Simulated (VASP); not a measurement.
A convergence study with VASP on Yb (fcc): one setting is varied, all else stays as given below, so the limit is that of these other settings.

```
Yb
1.0
    0.00000     2.74000     2.74000
    2.74000     0.00000     2.74000
    2.74000     2.74000     0.00000
Yb
1
Direct
  0.00000   0.00000   0.00000
```

The numbers are results of PBE GGA, VASP's PBE PAW potentials (set 64) (plane waves; VASP 6.6.1), not measurements. The tightest run used: 550 eV cut-off, 21×21×21 Γ-centred mesh, first-order Methfessel-Paxton smearing of 0.10 eV, potentials Yb_2.

The 4f electrons are frozen in the core of the potential for divalent Yb, so the 4f bands are missing. The 4f shell of divalent Yb is full and carries no moment.

The settings run are 1×1×1 mesh; 2×2×2 mesh; 3×3×3 mesh; 4×4×4 mesh; 5×5×5 mesh; 7×7×7 mesh; 8×8×8 mesh; 9×9×9 mesh; 10×10×10 mesh; 11×11×11 mesh; 12×12×12 mesh; 14×14×14 mesh; 15×15×15 mesh; 16×16×16 mesh; 17×17×17 mesh; 18×18×18 mesh; 20×20×20 mesh; 21×21×21 mesh. From which on does the energy per atom stay within 0.005 eV/atom of the tightest run?

From 9×9×9 mesh on: it is off by 0.0011 there and by no more than 0.005 in any finer run, while 8×8×8 mesh is off by 0.0088.
| setting | E (eV/atom) | pressure (GPa) | irreducible k-points | difference judged (eV/atom) |
|---|---|---|---|---|
| 1×1×1 mesh | -7.0909 | -6.64 | 1 | 5.6269 |
| 2×2×2 mesh | -1.5557 | -6.63 | 3 | 0.0917 |
| 3×3×3 mesh | -1.3044 | 1.10 | 4 | 0.1597 |
| 4×4×4 mesh | -1.5097 | -0.30 | 8 | 0.0456 |
| 5×5×5 mesh | -1.4900 | -0.53 | 10 | 0.0260 |
| 7×7×7 mesh | -1.4619 | -0.46 | 20 | 0.0021 |
| 8×8×8 mesh | -1.4728 | -0.44 | 29 | 0.0088 |
| 9×9×9 mesh | -1.4629 | -0.42 | 35 | 0.0011 |
| 10×10×10 mesh | -1.4624 | -0.44 | 47 | 0.0016 |
| 11×11×11 mesh | -1.4660 | -0.45 | 56 | 0.0020 |
| 12×12×12 mesh | -1.4650 | -0.46 | 72 | 0.0009 |
| 14×14×14 mesh | -1.4635 | -0.45 | 104 | 0.0005 |
| 15×15×15 mesh | -1.4649 | -0.45 | 120 | 0.0009 |
| 16×16×16 mesh | -1.4638 | -0.45 | 145 | 0.0002 |
| 17×17×17 mesh | -1.4631 | -0.43 | 165 | 0.0009 |
| 18×18×18 mesh | -1.4644 | -0.45 | 195 | 0.0004 |
| 20×20×20 mesh | -1.4635 | -0.43 | 256 | 0.0005 |
| 21×21×21 mesh | -1.4640 | -0.44 | 286 | 0.0000 |

Left out are rungs that failed or repeat a setting and relaxations that didn't move; long series are thinned to 24 rows.

The compound is Yb in the fcc structure. The cell was not relaxed at this level.
